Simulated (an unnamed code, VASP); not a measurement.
**BP: VASP beside the unnamed code**

Wanted: the spread between two codes on one cell, functional and k mesh. The structure shown is the end of the unnamed-code relaxation below.

Program: the unnamed code. Level of theory: plane waves, with VASP 6.6.1 beside it; PBEsol. Results are calculated unless marked as measured.

## (1) The structure

It takes space group F-43m (No. 216, cubic). The conventional cell has a = 4.520 Å, b = 4.520 Å, c = 4.520 Å, α = 90.00°, β = 90.00°, γ = 90.00°. Nearest to P lie 4 B at 1.96 Å. Nearest to B lie 4 P at 1.96 Å. Farther neighbours are not listed.

## (2) the unnamed code: relaxation, PBEsol

The unnamed code runs on its PAW soft_1 files.

This run makes the geometry at which the two programs are then compared.

The input, input.yaml:

```yaml
crystal:
  lattice:
    - [3.196094, 0.0, 0.0]
    - [-1.598047, 2.7678985969, 0.0]
    - [0.0, 0.0, 7.828799]
  atoms:
    - { symbol: P, position: [0.0, 0.0, 0.75] }
    - { symbol: P, position: [0.3333333, 0.6666667, 0.0833333] }
    - { symbol: P, position: [0.6666667, 0.3333333, 0.4166667] }
    - { symbol: B, position: [0.0, 0.0, 0.0] }
    - { symbol: B, position: [0.3333333, 0.6666667, 0.3333333] }
    - { symbol: B, position: [0.6666667, 0.3333333, 0.6666667] }
kpoints:
  mp_grid: { grid: [10, 10, 4] }
scf:
  occupations: { method: fermi_dirac, width: 0.02 }
hamiltonian:
  xc: pbesol
  pseudopotentials: { kind: paw, paw: { folder: soft_1 }, xc_functional: pbe }
basis:
  ecutwfc: 600
output:
  forces: true
  stress: true
relax:
  f_tol: 0.005
  max_steps: 70
  cell: { stress_tol: 0.02, p_target: 0, fix: [a, b, alpha, beta, gamma] }
```

Run with:

```console
> dft run input.yaml --threads 8 --pin off --max-ram 18432MiB --backend cpu --events-out ev --progress --plain --runs-dir out
```

Numbers of over 12 decimals in the logs are rounded to 6 here.

What it wrote:

```text
Engine: dft, aarch64-unknown-linux-gnu
Pseudopotentials: kind: paw
Pseudopotential: P, paw, valence charge 5, recommended cutoff 420 eV (normal), soft_1/P.paw
Pseudopotential: B, paw, valence charge 3, recommended cutoff 420 eV (normal), soft_1/B.paw
Functional definition: PBEsol
  exchange = pbesol_x
  correlation = pbesol_c
Crystal: 6 atoms, lattice volume = 69.257 Å³
Basis set: ecut = 600 eV, 2287 PW (Γ), exchange–correlation on 54×54×128 points (8 copies of the dense FFT grid, shifted against one another)
Bands: 18, of which v1, the nominal top of the filled ones, is band 12 counted from 1 (11 counted from 0)
Symmetry: 18 space group operations
Space group: F-43m (ITA 216), of the structure as read, at distance tolerance 4.1e-5 Å
k-points: 50 of 400 (time reversal used)
Non-local potential: P, projectors of the file, l = 0: 2, l = 1: 2, l = 2: 1
Non-local potential: B, projectors of the file, l = 0: 2, l = 1: 2, l = 2: 1
PAW form: soft (Blöchl's): semilocal exchange-correlation on the pseudo side does not see the compensation charge
PAW frozen core: P, regenerated for the run's functional, and the local potential with it (the file was generated under x = pbe(κ = 0.804, μ = 0.219515), c = pbe(β = 0.066725))
PAW frozen core: B, regenerated for the run's functional, and the local potential with it (the file was generated under x = pbe(κ = 0.804, μ = 0.219515), c = pbe(β = 0.066725))
PAW one-centre angular grid: P, 110 points (default); XC on 64 Gauss nodes
PAW one-centre angular grid: B, 110 points (default); XC on 64 Gauss nodes
Initial density: superposition of atomic densities (chi_scale 0.1, normalization cell, long waves kept (reshape's long-wave potential 0.00 eV rms))
Initial wavefunctions: pseudopotential atomic-orbital guess
Functional: x = pbesol(κ = 0.804, μ = 0.123457), c = pbesol(β = 0.046)
SCF iter   1: F=—  HF=-2682.953874 eV  |F-HF|=—  |Δ(HF+E_count)|=         —  Δρ=9.11e-2  dr2=6.36e0  ethr=3.10e-3  ⟨swp⟩=7.5  Hψ=5918  notcnv=0
preconditioner: auto → none  [insulator: Δε(μ)=1.888 eV  Ē_g=11.038 eV  σ=0.020 eV  W_gap=1.00  n_scr=10 (ndim 8)  ℏωp=21.9 eV  f_vac=0.000  D(μ)=0.00/eV (n_scr^D=0)  ε∞_Penn≈4.9]
SCF iter   2: F=—  HF=-2680.946361 eV  |F-HF|=—  |Δ(HF+E_count)|=    2.01e0  Δρ=2.99e-2  dr2=5.32e-1  ethr=3.10e-3  ⟨swp⟩=3.0  Hψ=2316  notcnv=0  defer=81
SCF iter   3: F=—  HF=-2680.773952 eV  |F-HF|=—  |Δ(HF+E_count)|=   1.72e-1  Δρ=4.68e-3  dr2=8.39e-3  ethr=2.22e-3  ⟨swp⟩=3.0  Hψ=1640  notcnv=0  defer=81
SCF iter   4: F=—  HF=-2680.772704 eV  |F-HF|=—  |Δ(HF+E_count)|=   1.25e-3  Δρ=4.32e-4  dr2=8.07e-5  ethr=3.50e-5  ⟨swp⟩=3.0  Hψ=1436  notcnv=0  defer=81
SCF iter   5: F=—  HF=-2680.772710 eV  |F-HF|=—  |Δ(HF+E_count)|=   6.40e-6  Δρ=3.14e-5  dr2=8.19e-7  ethr=3.36e-7  ⟨swp⟩=2.0  Hψ=1464  notcnv=0  defer=81
SCF iter   6: F=-2680.772710 eV  HF=-2680.772710 eV  |F-HF|=1.53e-8  |Δ(HF+E_count)|=   1.33e-7  Δρ=8.32e-6  dr2=3.46e-8  ethr=4.17e-10  ⟨swp⟩=5.3  Hψ=3344  notcnv=0
SCF 1 converged in 6 iterations: F = -2680.772710 eV  dr2 = 3.46e-8
  greatest PAW one-centre occupation: 0.763 electrons in one spin orbital (limit 2), on the P atom at site 2 (counted from 0), in its partial waves of l = 0
relax step   1: F+E_penalty+E_count = -2680.77271031 eV  Δ(F+E_penalty+E_count) = +0.000e0 eV  max|allowed force component| = 2.122e-4 eV/Å  Δτ_max = 0.0000 Å  P = +0.016 GPa  Ω = 69.257 Å³  fix = [a, b, alpha, beta, gamma]  reactions: a +0.021, b +0.021 GPa  (6 SCF iters, dr2 threshold 1.00e-7 eV, accepted)
Initial density: handed on by an earlier stage of this run
Initial wavefunctions: pseudopotential atomic-orbital guess (no wavefunctions were taken with the density)
iter 1 solved again at ethr=8.47e-7 eV; its pass at ethr=3.10e-3 eV (dr2=2.03e-4 eV) is discarded
SCF iter   1: F=—  HF=-2680.772708 eV  |F-HF|=—  |Δ(HF+E_count)|=         —  Δρ=8.56e-6  dr2=3.37e-8  ethr=8.47e-7  ⟨swp⟩=3.1  Hψ=8838  notcnv=0
eigensolver tolerance schedule: the retry pair's looser diagonalisation over-reported the residual by 6037.61 of it (diagonalisation noise at an unbounded share of the residual, at the tolerance the schedule requests for it); recorded, not acted on — ethr = c·dr2/N_el stays at c = 1.0e-1
preconditioner: auto → none  [insulator: Δε(μ)=1.145 eV  Ē_g=10.786 eV  σ=0.020 eV  W_gap=1.00  n_scr=10 (ndim 8)  ℏωp=21.9 eV  f_vac=0.000  D(μ)=0.00/eV (n_scr^D=0)  ε∞_Penn≈5.1]
SCF iter   2: F=—  HF=-2680.772710 eV  |F-HF|=—  |Δ(HF+E_count)|=   2.03e-6  Δρ=3.27e-6  dr2=4.70e-9  ethr=1.40e-10  ⟨swp⟩=3.1  Hψ=1933  notcnv=0
SCF iter   3: F=—  HF=-2680.772710 eV  |F-HF|=—  |Δ(HF+E_count)|=  6.32e-10  Δρ=4.72e-7  dr2=1.06e-10  ethr=1.96e-11  ⟨swp⟩=2.5  Hψ=1521  notcnv=0
SCF iter   4: F=—  HF=-2680.772710 eV  |F-HF|=—  |Δ(HF+E_count)|=  1.36e-11  Δρ=1.83e-7  dr2=1.18e-11  ethr=1.00e-12  ⟨swp⟩=1.9  Hψ=1267  notcnv=0
iter 5 did not close the SCF: its close was put off for the readings that it lacked (scf_convergence_deferred on its scf_iter line)
SCF iter   5: F=-2680.772710 eV  HF=-2680.772710 eV  |F-HF|=1.36e-12  |Δ(HF+E_count)|=  9.55e-12  Δρ=1.40e-8  dr2=8.50e-14  ethr=1.00e-12  ⟨swp⟩=1.0  Hψ=900  notcnv=0
iter 6 did not close the SCF: its close was put off for the readings that it lacked (scf_convergence_deferred on its scf_iter line)
SCF iter   6: F=-2680.772710 eV  HF=-2680.772710 eV  |F-HF|=4.55e-13  |Δ(HF+E_count)|=  1.36e-12  Δρ=5.45e-9  dr2=1.38e-14  ethr=1.00e-12  ⟨swp⟩=1.0  Hψ=900  notcnv=0
iter 7 did not close the SCF: its close was put off for the readings that it lacked (scf_convergence_deferred on its scf_iter line)
SCF iter   7: F=-2680.772710 eV  HF=-2680.772710 eV  |F-HF|=4.55e-13  |Δ(HF+E_count)|=  4.55e-13  Δρ=4.98e-10  dr2=1.09e-16  ethr=1.00e-12  ⟨swp⟩=1.0  Hψ=900  notcnv=0
iter 8 did not close the SCF: its close was put off for the readings that it lacked (scf_convergence_deferred on its scf_iter line)
SCF iter   8: F=-2680.772710 eV  HF=-2680.772710 eV  |F-HF|=0.00e0  |Δ(HF+E_count)|=  4.55e-13  Δρ=2.65e-10  dr2=4.92e-17  ethr=1.00e-12  ⟨swp⟩=1.0  Hψ=900  notcnv=0
SCF iter   9: F=-2680.772710 eV  HF=-2680.772710 eV  |F-HF|=1.82e-12  |Δ(HF+E_count)|=  4.55e-13  Δρ=6.97e-11  dr2=4.03e-18  ethr=1.00e-12  ⟨swp⟩=2.1  Hψ=2270  notcnv=0
SCF 2 converged in 9 iterations: F = -2680.772710 eV  dr2 = 4.03e-18
relax step   2: F+E_penalty+E_count = -2680.77271032 eV  Δ(F+E_penalty+E_count) = -6.019e-9 eV  max|allowed force component| = 2.003e-4 eV/Å  Δτ_max = 0.0000 Å  P = +0.016 GPa  Ω = 69.257 Å³  fix = [a, b, alpha, beta, gamma]  reactions: a +0.020, b +0.020 GPa  stress off target by 6.31e-3 GPa on what of the cell is left free  SCF on the basis re-selected at this cell (its energy is not comparable with the rows above)  (9 SCF iters)
basis re-selected at this cell: Δ(F+E_penalty+E_count) = -6.019e-9 eV, ΔP = -0.001 GPa vs the last step (what re-selecting the basis moved, of the pressure what is left beyond the Pulay correction that the steps carried, after the strain that the cell walked since its last selection, with what the two solves' SCF thresholds leave and, on support functions, any second-order correction that the steps lacked; it is no m [...]
SCF converged after 9 iterations
Free energy (F): -2680.772710 eV
Harris-Foulkes:  -2680.772710 eV  (|F-HF|=1.82e-12)
Internal energy: -2680.772710 eV  (E = F + TS)
E sigma→0 (E₀):  -2680.772710 eV
Fermi energy:    9.931941 eV
--- Per-component energies (eV) ---
  E_band       = 67.368157
  E_kinetic    = 362.711607
  E_local      = -181.075334  (includes V_loc(G=0)·N_el)
  E_nonlocal   = 120.168767
  E_hartree    = 50.059143
  E_xc         = -318.323173
  E_vxc        = -303.917695  (∫ρ·V_xc dr)
  E_paw        = -1854.603121  (= ΣΔE_a)
  E_vpaw       = -30.637473  (= ΣTr[D̂ρ^β])
  E_aug_tail   = 0.000000  (compensation charges beyond the density's cutoff)
  E_ewald      = -859.893019
  E_core_change = 0.182421  (= ΣΔE_core)
  E_smearing   = -0.000000  (= −TS)
  E_closure    = -0.000000  (closes the sum)
  Σ components = -2680.772710   (vs F -2680.772710, Δ=0.00e0)
--- Forces (eV/Å), atoms counted from 1 ---
  atom   1  P      0.00000000     0.00000000    -0.00020029
  atom   2  P     -0.00000000     0.00000000    -0.00020029
  atom   3  P     -0.00000000     0.00000000    -0.00020029
  atom   4  B     -0.00000000    -0.00000000     0.00020029
  atom   5  B     -0.00000000    -0.00000000     0.00020029
  atom   6  B      0.00000000     0.00000000     0.00020029
  max |Σ_I F_I| component: 1.35e-9 eV/Å
--- Stress (GPa, compression-positive) ---
        0.020358       0.000000       0.000000
       -0.000000       0.020358      -0.000000
        0.000000       0.000000       0.006313
  P = ⅓ Tr σ = 0.0157 GPa (0.157 kbar)
--- Relaxed structure (1 steps of the walk, 1 accepted, 1 SCFs on fresh bases) ---
  F+E_penalty+E_count = -2680.77271032 eV   max|allowed force component| = 2.003e-4 eV/Å   (the final SCF, on the basis selected at the relaxed cell)
  cell:  # Å, volume = 69.2572 Å³
    - [3.196094, 0.0, 0.0]
    - [-1.598047, 2.767899, 0.0]
    - [0.0, 0.0, 7.828799]
  atoms:
    - { symbol: P, position: [0.0, 0.0, 0.750000] }
    - { symbol: P, position: [0.333333, 0.666667, 0.083333] }
    - { symbol: P, position: [0.666667, 0.333333, 0.416667] }
    - { symbol: B, position: [0.0, 0.0, 0.0] }
    - { symbol: B, position: [0.333333, 0.666667, 0.333333] }
    - { symbol: B, position: [0.666667, 0.333333, 0.666667] }
```

Together with a second run for the bands (not shown), it took 5.2 s on 8 threads of Arm Neoverse V1, shared host.

The column dr2 measures how far the density is from self-consistency, as an energy; F and HF (Harris–Foulkes) agree once it is small.

## (3) VASP: single point, PBEsol, pair 1

The same cell, functional, mesh and smearing now go to VASP, with its own data sets.

Lines of VASP's logs that name or quote its potential files are left out.

The input, INCAR:

```
SYSTEM = BP
PREC = Accurate
ENCUT = 500
EDIFF = 1E-06
NELM = 120
ISMEAR = -1
SIGMA = 0.02
LREAL = .FALSE.
ALGO = Normal
GGA = PS
NBANDS = 18
LORBIT = 11
LWAVE = .FALSE.
LCHARG = .FALSE.
ISIF = 2
LASPH = .TRUE.
GGA_COMPAT = .FALSE.
EFERMI = MIDGAP
KPAR = 2
```

The input, POSCAR:

```
BP
1.0
    3.1960940000      0.0000000000      0.0000000000
   -1.5980470000      2.7678985969      0.0000000000
    0.0000000000      0.0000000000      7.8287990000
P B
3 3
Direct
    0.0000000000      0.0000000000      0.7500000000
    0.3333333333      0.6666666667      0.0833333333
    0.6666666667      0.3333333333      0.4166666667
    0.0000000000      0.0000000000      0.0000000000
    0.3333333333      0.6666666667      0.3333333333
    0.6666666667      0.3333333333      0.6666666667
```

The input, KPOINTS:

```
Automatic mesh
0
Gamma
10 10 4
0 0 0
```

Potentials, in the order of the species: P and B (PBE family, release 64).

Run with:

```console
> mpirun -np 2 vasp_std
```

What it wrote:

```text
[banner, memory and clock lines left out]
running    2 mpi-ranks, on    1 nodes
 distrk:  each k-point on    1 cores,    2 groups
 distr:  one band on    1 cores,    1 groups

 POSCAR found type information on POSCAR P B
 POSCAR found :  2 types and       6 ions
|                                                                             |
|               ----> ADVICE to this user running VASP <----                  |
|                                                                             |
|     You enforced a specific xc type in the INCAR file but a different       |
|     [... a line on the potential file left out ...]
|     I HOPE YOU KNOW WHAT YOU ARE DOING!                                     |
|                                                                             |

 LDA part: xc-table for (Slater+PW92), standard interpolation
 POSCAR, INCAR and KPOINTS ok, starting setup
 FFT: planning ... GRIDC
 FFT: planning ... GRID_SOFT
 FFT: planning ... GRID
 WAVECAR not read
 entering main loop
       N       E                     dE             d eps       ncg     rms          rms(c)
DAV:   1     0.610015601484E+02    0.61002E+02   -0.10977E+04  1800   0.117E+03
DAV:   2    -0.393492119423E+02   -0.10035E+03   -0.96951E+02  2358   0.190E+02
DAV:   3    -0.431869747244E+02   -0.38378E+01   -0.38213E+01  2404   0.381E+01
DAV:   4    -0.432211255798E+02   -0.34151E-01   -0.34106E-01  2564   0.384E+00
DAV:   5    -0.432214865791E+02   -0.36100E-03   -0.36079E-03  2442   0.369E-01    0.124E+01
DAV:   6    -0.413539536691E+02    0.18675E+01   -0.35871E+00  2056   0.902E+00    0.672E+00
DAV:   7    -0.410412694254E+02    0.31268E+00   -0.89078E-01  2504   0.462E+00    0.168E+00
DAV:   8    -0.410198508680E+02    0.21419E-01   -0.80714E-02  2146   0.159E+00    0.320E-01
DAV:   9    -0.410202915726E+02   -0.44070E-03   -0.26829E-03  2520   0.327E-01    0.101E-01
DAV:  10    -0.410203844224E+02   -0.92850E-04   -0.24470E-04  2170   0.865E-02    0.307E-02
DAV:  11    -0.410204097707E+02   -0.25348E-04   -0.26166E-05  2362   0.359E-02    0.321E-02
DAV:  12    -0.410204103807E+02   -0.60998E-06   -0.41843E-06  2204   0.996E-03
   1 F= -.41020410E+02 E0= -.41020410E+02  d E =-.108084E-13
```

OUTCAR, selected parts (step 3):

```text
ion  position               nearest neighbor table
   1  0.000  0.000  0.750-   4 1.96   6 1.96   6 1.96   6 1.96
   2  0.333  0.667  0.083-   5 1.96   4 1.96   4 1.96   4 1.96
   3  0.667  0.333  0.417-   6 1.96   5 1.96   5 1.96   5 1.96
   4  0.000  0.000  0.000-   1 1.96   2 1.96   2 1.96   2 1.96
   5  0.333  0.667  0.333-   2 1.96   3 1.96   3 1.96   3 1.96
   6  0.667  0.333  0.667-   3 1.96   1 1.96   1 1.96   1 1.96

  LATTYP: Found a hexagonal cell.
 ALAT       =     3.1960940000
 C/A-ratio  =     2.4494895957

 Subroutine GETGRP returns: Found  6 space group operations
 (whereof  6 operations were pure point group operations)

The static configuration has the point symmetry C_3v.

 Found     50 irreducible k-points:

   k-points           NKPTS =     50   k-points in BZ     NKDIM =     50   number of bands    NBANDS=     18

   dimension x,y,z NGX =    24 NGY =   24 NGZ =   60
   dimension x,y,z NGXF=    48 NGYF=   48 NGZF=  120

   ENCUT  =  500.0 eV  36.75 Ry    6.06 a.u.   5.83  5.83 14.27*2*pi/ulx,y,z

   NELECT =      24.0000    total number of electrons

 k-points in reciprocal lattice and weights: Automatic mesh
   0.00000000  0.00000000  0.00000000       0.003
   0.10000000  0.00000000  0.00000000       0.015
   0.20000000  0.00000000  0.00000000       0.015
   0.30000000  0.00000000  0.00000000       0.015
   0.40000000  0.00000000  0.00000000       0.015
   0.50000000 -0.00000000  0.00000000       0.007
   0.10000000  0.10000000  0.00000000       0.015
   0.20000000  0.10000000  0.00000000       0.030
   0.30000000  0.10000000  0.00000000       0.030
[...]
0.40000000  0.20000000  0.50000000       0.015
   0.30000000  0.30000000  0.50000000       0.015

 average (electrostatic) potential at core
       1 -81.0366       2 -81.0366       3 -81.0366       4 -24.7075       5 -24.7075
       6 -24.7075

 E-fermi :   8.1183

 k-point     1 :       0.0000    0.0000    0.0000
  band No.  band energies     occupation
    ...
      8       6.0568      2.00000
      9       6.0568      2.00000
     10       7.5473      2.00000
     11       7.5473      2.00000
     12       7.5473      2.00000
     13      10.9219      0.00000
     14      10.9219      0.00000
     15      10.9219      0.00000
     16      11.4613      0.00000
     17      11.4613      0.00000
    ...

 k-point     2 :       0.1000    0.0000    0.0000
  band No.  band energies     occupation
    ...
      8       5.5471      2.00000
      9       6.1897      2.00000
     10       6.4456      2.00000
     11       7.0935      2.00000
     12       7.3421      2.00000
     13      10.9760      0.00000
     14      11.2406      0.00000
     15      11.4823      0.00000
     16      11.5127      0.00000
     17      11.8557      0.00000
    ...

 k-point     3 :       0.2000    0.0000    0.0000
  band No.  band energies     occupation
    ...
      8       4.4085      2.00000
      9       4.6038      2.00000
     10       5.8241      2.00000
     11       6.2797      2.00000
     12       6.7745      2.00000
     13      10.2344      0.00000
     14      11.0937      0.00000
     15      11.5935      0.00000
     16      12.2097      0.00000
     17      12.6037      0.00000
    ...

  Total        0.0611182      0.0611182      0.0551610     -0.0000000      0.0000000      0.0000000
  in kB        1.4138915      1.4138915      1.2760788     -0.0000000      0.0000000      0.0000000
  external PRESSURE =       1.3679539 kB  Pullay stress =       0.0000000 kB

  energy-cutoff  :      500.00
  volume of cell :       69.26
      direct lattice vectors                 reciprocal lattice vectors
     3.196094000  0.000000000  0.000000000     0.312881911  0.180642456  0.000000000
    -1.598047000  2.767898597  0.000000000     0.000000000  0.361284912  0.000000000
     0.000000000  0.000000000  7.828799000     0.000000000  0.000000000  0.127733513

 POSITION                                       TOTAL-FORCE (eV/Angst)
 -----------------------------------------------------------------------------------
      0.00000      0.00000      5.87160        -0.000000     -0.000000     -0.000206
     -0.00000      1.84527      0.65240         0.000000     -0.000000     -0.000206
      1.59805      0.92263      3.26200        -0.000000     -0.000000     -0.000206
      0.00000      0.00000      0.00000         0.000000      0.000000      0.000206
     -0.00000      1.84527      2.60960        -0.000000      0.000000      0.000206
      1.59805      0.92263      5.21920         0.000000      0.000000      0.000206
 -----------------------------------------------------------------------------------
    total drift:                                0.000000      0.000000      0.000016

  FREE ENERGIE OF THE ION-ELECTRON SYSTEM (eV)
  ---------------------------------------------------
  free  energy   TOTEN  =       -41.0204103807 eV

  energy  without entropy=      -41.0204103807  energy(sigma->0) =      -41.02041038

 total charge
# of ion       s       p       d       tot
------------------------------------------
    1        0.989   1.577   0.000   2.567
    2        0.989   1.577   0.000   2.567
    3        0.989   1.577   0.000   2.567
    4        0.666   1.283   0.000   1.949
    5        0.666   1.283   0.000   1.949
    6        0.666   1.283   0.000   1.949
--------------------------------------------------
tot          4.967   8.581   0.000  13.547

[... 3 further parts left out ...]
```

The gap is read on the k-mesh alone, so it is an upper bound where the band edges lie off the mesh.

## (4) Differences

Known differences besides the potentials themselves: the cutoff is 600 eV in the unnamed code and 500 eV in VASP; the unnamed code makes its cores anew for this functional, VASP keeps those of its PBE data sets; the unnamed code's pressure holds a Pulay correction, VASP's none. Total energies have different zeros and are not compared.

Compared:

| quantity | unnamed code | VASP | difference |
| --- | --- | --- | --- |
| pressure (GPa) | 0.02 | 0.14 | -0.12 |
| gap on the k mesh (eV) | 1.145 | 1.142 | +0.003 |

A gap on the mesh is an upper bound, since the band edges may lie between its points.

[end of part 1 of 2]

[Lines on the potential files, build, host, timing and source positions are cut from VASP's logs without a mark.]

[Logs are printed without paths, hosts, clocks, repeated set-up lines and the standing remarks that a program may print on its own settings, such as how far it seeks lower states.]

[Hosts, paths, dates, database ids (printed as entryN), source tags and the programs' standing remarks are cut or masked in the printed files.]

[VASP runs that did not converge can be left out without a line of their own.]
